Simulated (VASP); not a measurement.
The input files of a VASP run:

**INCAR**
```
SYSTEM = SiC
PREC = Accurate
ENCUT = 520
EDIFF = 1E-6
NELM = 100
ALGO = Normal
LREAL = .FALSE.
LASPH = .TRUE.
ISMEAR = 0
SIGMA = 0.05
GGA = PE
LWAVE = .FALSE.
LCHARG = .FALSE.
ISIF = 2
```

POSCAR:
```
SiC
1
    0.0000000000     4.2019369200     4.2019369200
    4.2019369200     0.0000000000     4.2019369200
    4.2019369200     4.2019369200     0.0000000000
Si C
1 1
Direct
  0.0000000000   0.0000000000   0.0000000000
  0.2500000000   0.2500000000   0.2500000000
```

KPOINTS:
```
Automatic mesh
0
Gamma
4 4 4
0 0 0
```

POTCAR, in this order: Si C (PBE.64 set). Program: vasp_std.

Output of the run:

**standard output**
```
 POSCAR found type information on POSCAR SiC
 POSCAR found :  2 types and       2 ions
 Reading from existing POTCAR
 Reading from existing POTCAR
 LDA part: xc-table for (Slater+PW92), standard interpolation
 POSCAR, INCAR and KPOINTS ok, starting setup
 WAVECAR not read
 entering main loop
       N       E                     dE             d eps       ncg     rms          rms(c)
DAV:   1     0.165984058487E+02    0.16598E+02   -0.24415E+03   128   0.662E+02
DAV:   2    -0.200032579781E+01   -0.18599E+02   -0.18565E+02   248   0.768E+01
DAV:   3    -0.386218081899E+01   -0.18619E+01   -0.18353E+01   144   0.240E+01
DAV:   4    -0.393978612121E+01   -0.77605E-01   -0.75150E-01   144   0.595E+00
DAV:   5    -0.394208054011E+01   -0.22944E-02   -0.22924E-02   136   0.910E-01    0.476E+00
DAV:   6    -0.543240535078E+01   -0.14903E+01   -0.46041E+01   176   0.124E+01    0.857E+00
DAV:   7    -0.319385022290E+01    0.22386E+01   -0.13086E+01   152   0.855E+00    0.107E+00
DAV:   8    -0.327838340932E+01   -0.84533E-01   -0.35788E-01   128   0.332E+00    0.199E+00
DAV:   9    -0.320284371294E+01    0.75540E-01   -0.31803E-01   128   0.290E+00    0.372E-01
DAV:  10    -0.320352345415E+01   -0.67974E-03   -0.19675E-02   192   0.805E-01    0.312E-01
DAV:  11    -0.320435017258E+01   -0.82672E-03   -0.52025E-03   128   0.422E-01    0.174E-01
DAV:  12    -0.320395035063E+01    0.39982E-03   -0.15866E-03   128   0.190E-01    0.474E-02
DAV:  13    -0.320397221591E+01   -0.21865E-04   -0.47622E-05   160   0.367E-02    0.249E-02
DAV:  14    -0.320396649926E+01    0.57166E-05   -0.95919E-05   168   0.322E-02    0.486E-03
DAV:  15    -0.320396735117E+01   -0.85190E-06   -0.15213E-05    88   0.941E-03    0.675E-03
DAV:  16    -0.320396672585E+01    0.62531E-06   -0.10747E-05    72   0.835E-03    0.122E-03
DAV:  17    -0.320396670563E+01    0.20226E-07   -0.51898E-07    64   0.368E-03
   1 F= -.32039667E+01 E0= -.31994482E+01  d E =-.903692E-02
```

File OUTCAR:
```
------------------------ aborting loop because EDIFF is reached ----------------------------------------
  FORCE on cell =-STRESS in cart. coord.  units (eV):
  Direction    XX          YY          ZZ          XY          YZ          ZX
  --------------------------------------------------------------------------------------
  Total       -3.9363401     -3.9363401     -3.9363401      0.0000000      0.0000000      0.0000000
  in kB      -42.5034923    -42.5034923    -42.5034923      0.0000000      0.0000000      0.0000000
  external PRESSURE =     -42.5034923 kB  Pullay stress =       0.0000000 kB
  volume of cell :      148.38
      direct lattice vectors                 reciprocal lattice vectors
     0.000000000  4.201936920  4.201936920    -0.118992743  0.118992743  0.118992743
     4.201936920  0.000000000  4.201936920     0.118992743 -0.118992743  0.118992743
     4.201936920  4.201936920  0.000000000     0.118992743  0.118992743 -0.118992743
  FREE ENERGIE OF THE ION-ELECTRON SYSTEM (eV)
  ---------------------------------------------------
  free  energy   TOTEN  =        -3.2039667056 eV

  energy  without entropy=       -3.1949297856  energy(sigma->0) =       -3.19944825
```
(Selected blocks of OUTCAR.)

### Question
The run ends quietly. Is anything wrong with it?

### Answer
The cause: the lattice was typed in bohr, and VASP reads ångström. The run ends without an error. Against the sound run, the energy per atom (σ→0) rises by 5.916 eV/atom; the pressure rises by 4.68 GPa; the band gap falls by 1.41 eV; the volume goes up by 570 %. To mend it, correct POSCAR, correct KPOINTS.
POSCAR:
```
SiC
1
    0.0000000000     2.2236000000     2.2236000000
    2.2236000000     0.0000000000     2.2236000000
    2.2236000000     2.2236000000     0.0000000000
Si C
1 1
Direct
  0.0000000000   0.0000000000   0.0000000000
  0.2500000000   0.2500000000   0.2500000000
```
### KPOINTS
```
Automatic mesh
0
Gamma
8 8 8
0 0 0
```
The mended run (PBE GGA, plane waves, VASP's PBE PAW potentials (set 64)) converges, and its OSZICAR ends with
```
   1 F= -.15031393E+02 E0= -.15031393E+02  d E =-.964489E-14
```

The compound is SiC in the zinc blende structure. The cell was not relaxed at this level: even the mended one is somewhat stretched, with a pressure of -8.9 GPa.
